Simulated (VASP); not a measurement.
Calculation: r2SCAN meta-GGA, VASP's PBE PAW potentials (set 64) (plane waves; VASP 6.6.1).

The input files of a VASP run:

**INCAR**
```
SYSTEM = SrTe
PREC = Accurate
ENCUT = 400
EDIFF = 1E-6
NELM = 100
ALGO = Normal
LREAL = .FALSE.
LASPH = .TRUE.
ISMEAR = 0
SIGMA = 0.05
METAGGA = R2SCAN
LMIXTAU = .TRUE.
LMAXMIX = 4
LWAVE = .FALSE.
LCHARG = .FALSE.
IBRION = 2
ISIF = 3
NSW = 60
EDIFFG = -0.01
```

File POSCAR:
```
SrTe
1
    0.0000000000     3.3552726752     3.3552726752
    3.3552726752     0.0000000000     3.3552726752
    3.3552726752     3.3552726752     0.0000000000
Sr Te
1 1
Direct
  0.0000000000   0.0000000000   0.0000000000
  0.5000000000   0.5000000000   0.5000000000
```

File KPOINTS:
```
Automatic mesh
0
Gamma
6 6 6
0 0 0
```

POTCAR, in this order: Sr_sv Te (PBE.64 set). Program: vasp_std.

What VASP printed:

### OSZICAR
```
       N       E                     dE             d eps       ncg     rms          rms(c)
DAV:   1     0.264947805861E+02    0.26495E+02   -0.62122E+03   384   0.965E+02
DAV:   2    -0.444426055039E+02   -0.70937E+02   -0.66404E+02   460   0.194E+02
DAV:   3    -0.485099941872E+02   -0.40674E+01   -0.40339E+01   568   0.429E+01
DAV:   4    -0.486894482235E+02   -0.17945E+00   -0.17904E+00   540   0.865E+00
DAV:   5    -0.486933244232E+02   -0.38762E-02   -0.38759E-02   544   0.131E+00    0.128E+01
DAV:   6    -0.444831842799E+02    0.42101E+01   -0.18787E+00   540   0.863E+00    0.891E+00
DAV:   7    -0.453635846134E+02   -0.88040E+00   -0.87326E-01   552   0.889E+00    0.162E+00
DAV:   8    -0.452300871377E+02    0.13350E+00   -0.63208E-01   496   0.635E+00    0.240E+00
DAV:   9    -0.444718284276E+02    0.75826E+00   -0.19420E-01   404   0.442E+00    0.103E+00
DAV:  10    -0.445861704714E+02   -0.11434E+00   -0.42391E-02   456   0.199E+00    0.533E-01
DAV:  11    -0.445182632955E+02    0.67907E-01   -0.59553E-02   384   0.249E+00    0.805E-01
DAV:  12    -0.445545028357E+02   -0.36240E-01   -0.26845E-02   384   0.172E+00    0.347E-01
DAV:  13    -0.445883375823E+02   -0.33835E-01   -0.82844E-03   400   0.810E-01    0.210E-01
DAV:  14    -0.445914011900E+02   -0.30636E-02   -0.54534E-03   400   0.829E-01    0.263E-01
DAV:  15    -0.445929935298E+02   -0.15923E-02   -0.15505E-03   444   0.414E-01    0.850E-02
DAV:  16    -0.445931080626E+02   -0.11453E-03   -0.59908E-05   508   0.766E-02    0.833E-02
DAV:  17    -0.445931507053E+02   -0.42643E-04   -0.14606E-05   460   0.465E-02    0.563E-02
DAV:  18    -0.445931570877E+02   -0.63824E-05   -0.59732E-05   508   0.748E-02    0.691E-03
DAV:  19    -0.445931565703E+02    0.51733E-06   -0.33653E-05   452   0.666E-02    0.154E-02
DAV:  20    -0.445932180236E+02   -0.61453E-04   -0.23149E-05   416   0.540E-02    0.400E-03
DAV:  21    -0.445932179923E+02    0.31361E-07   -0.97147E-07   364   0.124E-02
   1 F= -.44593218E+02 E0= -.44593218E+02  d E =-.445932E+02
```

OUTCAR:
```
------------------------ aborting loop because EDIFF is reached ----------------------------------------
  FORCE on cell =-STRESS in cart. coord.  units (eV):
  Direction    XX          YY          ZZ          XY          YZ          ZX
  --------------------------------------------------------------------------------------
  Total        0.0034631      0.0034631      0.0034631      0.0000000     -0.0000000     -0.0000000
  in kB        0.0734450      0.0734450      0.0734450      0.0000000     -0.0000000     -0.0000000
  external PRESSURE =       0.0734450 kB  Pullay stress =       0.0000000 kB
  volume of cell :       75.55
      direct lattice vectors                 reciprocal lattice vectors
     0.000000000  3.355272675  3.355272675    -0.149019185  0.149019185  0.149019185
     3.355272675  0.000000000  3.355272675     0.149019185 -0.149019185  0.149019185
     3.355272675  3.355272675  0.000000000     0.149019185  0.149019185 -0.149019185
 POSITION                                       TOTAL-FORCE (eV/Angst)
 -----------------------------------------------------------------------------------
      0.00000      0.00000      0.00000        -0.000000      0.000000     -0.000000
      3.35527      3.35527      3.35527         0.000000     -0.000000      0.000000
 -----------------------------------------------------------------------------------
    total drift:                                0.000000     -0.000000     -0.000000
  FREE ENERGIE OF THE ION-ELECTRON SYSTEM (eV)
  ---------------------------------------------------
  free  energy   TOTEN  =       -44.5932179923 eV

  energy  without entropy=      -44.5932179923  energy(sigma->0) =      -44.59321799

 reached required accuracy - stopping structural energy minimisation
```
(Selected blocks of OUTCAR.)

OUTCAR:
```
 val. band max:        2.4723855270   @ k =   0.0000   0.0000   0.0000

 cond. band min:       4.6214413866   @ k =   0.5000   0.5000   0.0000


 Fermi energy:         2.6909651064

 k-point     1 :       0.0000    0.0000    0.0000
  band No.  band energies     occupation
      1     -33.4802      2.00000
      2     -14.8406      2.00000
      3     -14.8405      2.00000
      4     -14.8405      2.00000
      5      -7.7277      2.00000
      6       2.4724      2.00000
      7       2.4724      2.00000
      8       2.4724      2.00000
      9       5.9789      0.00000
     10       6.2146      0.00000
     11       6.2146      0.00000
     12       6.2146      0.00000

 k-point     2 :       0.1667    0.0000    0.0000
  band No.  band energies     occupation
      1     -33.4793      2.00000
      2     -14.8700      2.00000
      3     -14.8418      2.00000
      4     -14.8418      2.00000
      5      -7.5835      2.00000
      6       1.5089      2.00000
      7       2.1328      2.00000
      8       2.1328      2.00000
      9       6.1391      0.00000
     10       6.5748      0.00000
     11       6.5748      0.00000
     12       7.2556      0.00000

 k-point     3 :       0.3333    0.0000    0.0000
  band No.  band energies     occupation
      1     -33.4773      2.00000
      2     -14.9274      2.00000
      3     -14.8440      2.00000
      4     -14.8440      2.00000
      5      -7.2727      2.00000
      6       0.2355      2.00000
      7       1.6199      2.00000
      8       1.6199      2.00000
      9       6.3883      0.00000
     10       7.4693      0.00000
     11       7.4693      0.00000
     12       8.6730      0.00000

 k-point     4 :       0.5000    0.0000    0.0000
  band No.  band energies     occupation
      1     -33.4763      2.00000
      2     -14.9554      2.00000
      3     -14.8452      2.00000
      4     -14.8452      2.00000
      5      -7.1027      2.00000
      6      -0.2818      2.00000
...
```

Unless said otherwise, spin-orbit coupling is left out, though it shifts the bands of the heavy elements here.

The compound is SrTe in the rock salt structure. It was relaxed first. The start is the result of an earlier pass.
